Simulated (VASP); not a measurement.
# From one sheet to two: 1T-HfS2 monolayer, part 8 of 8

What are the lattice, gap and band positions of 1T-HfS2 monolayer, and what does a second sheet change?

VASP 6.6.1, plane waves and PAW; the level of theory is named at each step.

So far. Step 29 (Bilayer in a field, field 0.05): Energy at zero smearing: -47.54993 eV.

## Step 30: Bilayer in a field, field 0.1

Level of this step: PBE with D3(BJ); plane waves and PAW (Hf, S) (VASP).

The input, INCAR:

```
SYSTEM = HfS2
PREC = Normal
ENCUT = 350
EDIFF = 1E-06
NELM = 120
ISMEAR = 0
SIGMA = 0.03
LREAL = .FALSE.
ALGO = Fast
GGA = PE
IVDW = 12
NBANDS = 22
LASPH = .TRUE.
LORBIT = 11
LWAVE = .FALSE.
LCHARG = .FALSE.
KPAR = 4
IDIPOL = 3
LDIPOL = .TRUE.
DIPOL = 0.5 0.5 0.5
EFIELD = 0.1
```

The input, POSCAR:

```
HfS2
1.0
    3.6019805965      0.0000000000      0.0000000000
   -1.8009902983      3.1194067006      0.0000000000
    0.0000000000      0.0000000000     25.9192979592
Hf S
2 4
Direct
    0.0000000000      0.0000000000      0.3885334983
    0.0000000000      0.0000000000      0.6114665017
    0.3333333300      0.6666666700      0.3324360357
    0.6666666700      0.3333333300      0.4445608559
    0.3333333300      0.6666666700      0.5554391441
    0.6666666700      0.3333333300      0.6675639643
```

The input, KPOINTS:

```
Automatic mesh
0
Gamma
12 12 1
0 0 0
```

Potentials, in the order of the species: Hf and S (PBE family, release 64).

On the command line:

```sh
$ mpirun -np 4 vasp_std
```

The program printed:

```text
[... set-up lines as in an earlier step ...]
 entering main loop
       N       E                     dE             d eps       ncg     rms          rms(c)
DAV:   1     0.186583701938E+03    0.18658E+03   -0.93179E+03   836   0.811E+02
DAV:   2    -0.236853449436E+02   -0.21027E+03   -0.20235E+03  1256   0.188E+02
DAV:   3    -0.487161560673E+02   -0.25031E+02   -0.24674E+02  1076   0.742E+01
DAV:   4    -0.495060392073E+02   -0.78988E+00   -0.78629E+00  1096   0.156E+01
[...]
RMM:  26    -0.458500727093E+02   -0.12066E-05   -0.10712E-07   372   0.171E-03    0.449E-03
RMM:  27    -0.458500739207E+02   -0.12115E-05   -0.69951E-07   503   0.332E-03    0.751E-04
RMM:  28    -0.458500746697E+02   -0.74901E-06   -0.98959E-08   328   0.160E-03
   1 F= -.47552139E+02 E0= -.47552139E+02  d E =-.846259E-18
```

It took 37 s on 4 MPI ranks of AMD EPYC 7R43, shared host; peak memory 0.77 GiB.

Parts of OUTCAR (step 30):

```text
 Edisp (eV)   -1.70206

  Total      -0.18187    -0.18187    -0.04381     0.00000     0.00000     0.00000
  in kB      -1.00056    -1.00056    -0.24104     0.00000     0.00000     0.00000
  external pressure =       -0.75 kB  Pullay stress =        0.00 kB

 POSITION                                       TOTAL-FORCE (eV/Angst)
 -----------------------------------------------------------------------------------
      0.00000      0.00000     10.07052         0.000000      0.000000     -0.029355
      0.00000      0.00000     15.84878         0.000000      0.000000     -0.048084
     -0.00000      2.07960      8.61651        -0.000000      0.000000      0.013040
      1.80099      1.03980     11.52271         0.000000      0.000000      0.015161
     -0.00000      2.07960     14.39659         0.000000     -0.000000      0.021159
      1.80099      1.03980     17.30279        -0.000000      0.000000      0.028078
 -----------------------------------------------------------------------------------
    total drift:                                0.000000      0.000000      0.000063

  FREE ENERGIE OF THE ION-ELECTRON SYSTEM (eV)
  ---------------------------------------------------
  free  energy   TOTEN  =       -47.5521394555 eV

  energy  without entropy=      -47.5521394555  energy(sigma->0) =      -47.55213946

[... 2 parts as in an earlier step ...]

[... 1 further part left out ...]
[key lines of the parts left out:]
E-fermi :  -1.6798
```

Energy at zero smearing: -47.55214 eV.

## Step 31: Bilayer in a field, field 0.2

Edit INCAR of step 30 so:

```diff
@@ -20,2 +20,2 @@
 DIPOL = 0.5 0.5 0.5
-EFIELD = 0.1
+EFIELD = 0.2
```

POSCAR is that of step 30.

KPOINTS is that of step 30.

On the command line:

```sh
$ mpirun -np 4 vasp_std
```

The program printed:

```text
[... set-up lines as in an earlier step ...]
 entering main loop
       N       E                     dE             d eps       ncg     rms          rms(c)
DAV:   1     0.184890054450E+03    0.18489E+03   -0.93299E+03   836   0.811E+02
DAV:   2    -0.231380931979E+02   -0.20803E+03   -0.19985E+03  1252   0.188E+02
DAV:   3    -0.486464509433E+02   -0.25508E+02   -0.25104E+02  1062   0.751E+01
DAV:   4    -0.495489868981E+02   -0.90254E+00   -0.89841E+00  1112   0.166E+01
[...]
RMM:  24    -0.458588947271E+02   -0.24981E-05   -0.60656E-07   569   0.311E-03    0.149E-03
RMM:  25    -0.458588967150E+02   -0.19880E-05   -0.19818E-07   443   0.190E-03    0.215E-03
RMM:  26    -0.458588975992E+02   -0.88421E-06   -0.46730E-08   291   0.130E-03
   1 F= -.47560962E+02 E0= -.47560962E+02  d E =-.496077E-17
```

It took 35 s on 4 MPI ranks; peak memory 0.76 GiB.

Parts of OUTCAR (step 31):

```text
 Edisp (eV)   -1.70206

  Total      -0.17917    -0.17917    -0.05289     0.00000     0.00000     0.00000
  in kB      -0.98568    -0.98568    -0.29097     0.00000     0.00000     0.00000
  external pressure =       -0.75 kB  Pullay stress =        0.00 kB

 POSITION                                       TOTAL-FORCE (eV/Angst)
 -----------------------------------------------------------------------------------
      0.00000      0.00000     10.07052         0.000000     -0.000000     -0.068275
      0.00000      0.00000     15.84878         0.000000     -0.000000     -0.086531
     -0.00000      2.07960      8.61651        -0.000000      0.000000      0.033205
      1.80099      1.03980     11.52271        -0.000000      0.000000      0.033776
     -0.00000      2.07960     14.39659         0.000000      0.000000      0.038561
      1.80099      1.03980     17.30279         0.000000      0.000000      0.049263
 -----------------------------------------------------------------------------------
    total drift:                                0.000001      0.000001     -0.000087

  FREE ENERGIE OF THE ION-ELECTRON SYSTEM (eV)
  ---------------------------------------------------
  free  energy   TOTEN  =       -47.5609623850 eV

  energy  without entropy=      -47.5609623850  energy(sigma->0) =      -47.56096239

[... 2 parts as in an earlier step ...]

[... 1 further part left out ...]
[key lines of the parts left out:]
E-fermi :  -1.6404
```

Energy at zero smearing: -47.56096 eV.

## Step 32: Bilayer in a field, field 0.3

Edit INCAR of step 31 so:

```diff
@@ -20,2 +20,2 @@
 DIPOL = 0.5 0.5 0.5
-EFIELD = 0.2
+EFIELD = 0.3
```

POSCAR is that of step 31.

KPOINTS is that of step 31.

On the command line:

```sh
$ mpirun -np 4 vasp_std
```

The program printed:

```text
[... set-up lines as in an earlier step ...]
 entering main loop
       N       E                     dE             d eps       ncg     rms          rms(c)
DAV:   1     0.182184247725E+03    0.18218E+03   -0.93508E+03   836   0.811E+02
DAV:   2    -0.229762972435E+02   -0.20516E+03   -0.19720E+03  1260   0.188E+02
DAV:   3    -0.486806217457E+02   -0.25704E+02   -0.25251E+02  1080   0.756E+01
DAV:   4    -0.496273086785E+02   -0.94669E+00   -0.94275E+00  1124   0.168E+01
[...]
RMM:  22    -0.458735991795E+02   -0.12691E-05   -0.32443E-07   584   0.268E-03    0.226E-03
RMM:  23    -0.458736040822E+02   -0.49027E-05   -0.75615E-07   598   0.310E-03    0.749E-04
RMM:  24    -0.458736046413E+02   -0.55905E-06   -0.13539E-07   448   0.182E-03
   1 F= -.47575669E+02 E0= -.47575669E+02  d E =-.364060E-19
```

It took 32 s on 4 MPI ranks; peak memory 0.76 GiB; 2.1 min of CPU time.

OUTCAR, selected parts (step 32):

```text
 Edisp (eV)   -1.70206

  Total      -0.16965    -0.16965    -0.06670     0.00000    -0.00000     0.00000
  in kB      -0.93331    -0.93331    -0.36694     0.00000    -0.00000     0.00000
  external pressure =       -0.74 kB  Pullay stress =        0.00 kB

 POSITION                                       TOTAL-FORCE (eV/Angst)
 -----------------------------------------------------------------------------------
      0.00000      0.00000     10.07052         0.000000      0.000000     -0.107269
      0.00000      0.00000     15.84878         0.000000      0.000000     -0.124782
     -0.00000      2.07960      8.61651        -0.000000      0.000000      0.052469
      1.80099      1.03980     11.52271         0.000000     -0.000000      0.053225
     -0.00000      2.07960     14.39659        -0.000000      0.000000      0.055167
      1.80099      1.03980     17.30279        -0.000000      0.000000      0.071190
 -----------------------------------------------------------------------------------
    total drift:                                0.000001      0.000001     -0.000131

  FREE ENERGIE OF THE ION-ELECTRON SYSTEM (eV)
  ---------------------------------------------------
  free  energy   TOTEN  =       -47.5756694271 eV

  energy  without entropy=      -47.5756694271  energy(sigma->0) =      -47.57566943

[... 2 parts as in an earlier step ...]

[... 1 further part left out ...]
[key lines of the parts left out:]
E-fermi :  -1.5804
```

Rigid sheets. Distance series, by row:

| gap between the sheets (Å) | binding energy (meV/Å²) | band gap on the mesh (eV) |
| --- | --- | --- |
| 2.474 | -17.71 | 1.116 |
| 2.674 | -22.6 | 1.112 |
| 2.874 | -23.84 | 1.114 |
| 3.074 | -23.09 | 1.12 |
| 3.374 | -20.33 | 1.131 |
| 3.874 | -15.02 | 1.149 |
| 4.474 | -9.982 | 1.165 |
| 5.374 | -5.533 | 1.175 |
| 6.874 | -2.504 | 1.18 |

The bilayer over the field:

| applied field (V/Å) | dipole along z (e Å) | energy change (eV) | band gap on the mesh (eV) |
| --- | --- | --- | --- |
| -0.3 | -0.1765 | -0.02646 | 0.8761 |
| -0.2 | -0.1177 | -0.01176 | 0.9738 |
| -0.1 | -0.05883 | -0.002940 | 1.064 |
| -0.05 | -0.02941 | -7.34e-4 | 1.099 |
| 0 | 0 | 0 | 1.114 |
| 0.05 | 0.02941 | -7.34e-4 | 1.099 |
| 0.1 | 0.05883 | -0.002940 | 1.064 |
| 0.2 | 0.1177 | -0.01176 | 0.9737 |
| 0.3 | 0.1766 | -0.02647 | 0.8762 |

Energy at zero smearing: -47.57567 eV.

## Step 33: Putting the energies together

This step: monolayer and bilayer, PBE + D3(BJ); plane waves and PAW (VASP 6.6.1).

Derived from the runs above.

This step gave:

* polarisability per area of the slab or monolayer: 0.3748 Å
* gap with spin orbit: 1.111 eV
* binding energy: -23.84 meV/Å²
* interlayer gap: 2.874 Å
* bilayer gap: 1.114 eV
* bilayer level below vacuum: 6.304 eV
* lattice a: 3.602 Å
* lattice b: 3.602 Å
* thickness: 2.910 Å
* monolayer gap: 1.176 eV
* ionisation potential at the upper face: 6.314 eV

VASP counts both for electrons: a positive EFIELD is a field along -c, and a positive dipole, in electrons times A, points along -c. Field, by row:

| EFIELD (eV/Å) | dipole along z of the monolayer (e Å) | energy change of the monolayer (eV) |
| --- | --- | --- |
| -0.1 | -0.02925 | -0.001463 |
| 0 | 0 | 0 |
| 0.1 | 0.02924 | -0.001463 |

Rigid sheets, 3.1 Å apart. Stackings, by row:

| stacking | energy above the lowest (meV/Å²) |
| --- | --- |
| same orientation, shift 0.00 0.00 | 0 |
| turned by 180 degrees, shift 0.33 0.67 | 0.8549 |
| same orientation, shift 0.67 0.33 | 1.616 |
| turned by 180 degrees, shift 0.00 0.00 | 8.685 |
| same orientation, shift 0.33 0.67 | 8.742 |

The polarisability is the slope of the dipole against the field, as a volume for each unit of area.

## Step 34: Results

```yaml
lattice_a: 3.60 Å
monolayer_gap: 1.18 eV
gap_with_spin_orbit: 1.11 eV
binding_energy: -23.8 meV/Å²
interlayer_gap: 2.87 Å
bilayer_gap: 1.11 eV
polarisability_per_area_of_the_slab_or_monolayer: 0.375 Å
```

In words: The monolayer relaxes to a = 3.602 Å and has a gap of 1.18 eV (1.11 eV with spin-orbit coupling). The ionisation potential is 6.31 eV at both faces. Of 5 rigid stackings the lowest has the upper sheet in the same orientation and shifted by (0.00, 0.00) in cell vectors, and the highest lies 8.7 meV/Å² above it. Relaxed, the sheets lie 2.87 Å apart and bind by 23.8 meV/Å². The next stacking lies close, and only the lowest was relaxed, so the order could change. Moved rigidly, the sheets bind by 23.8 meV/Å² at best and by 2.5 at 6.9 Å, while the gap goes from 1.12 eV at the closest distance to 1.18 eV at the widest. In fields of -0.3 and 0.3 eV/Å the bilayer's gap on the mesh is 0.88 and 0.88 eV, against 1.11 eV without a field. The second sheet narrows the gap, to 1.11 eV. All runs are without spin polarisation. The bilayer keeps the monolayer's lattice, and only high-symmetry stackings were tried. Semilocal gaps are too small. Levels against the vacuum, binding and the bilayer's gap are without spin-orbit coupling.

[Lines on the potential files, build, host, timing and source positions are cut from VASP's logs without a mark.]

[Logs are printed without paths, hosts, clocks, repeated set-up lines and the standing remarks that a program may print on its own settings, such as how far it seeks lower states.]

[Hosts, paths, dates, database ids (printed as entryN), source tags and the programs' standing remarks are cut or masked in the printed files.]

[Runs that stopped without an error message from VASP are left out.]

[In band tables of VASP the shares of atoms and orbitals are scaled to a sum of 1 inside the atoms' spheres.]
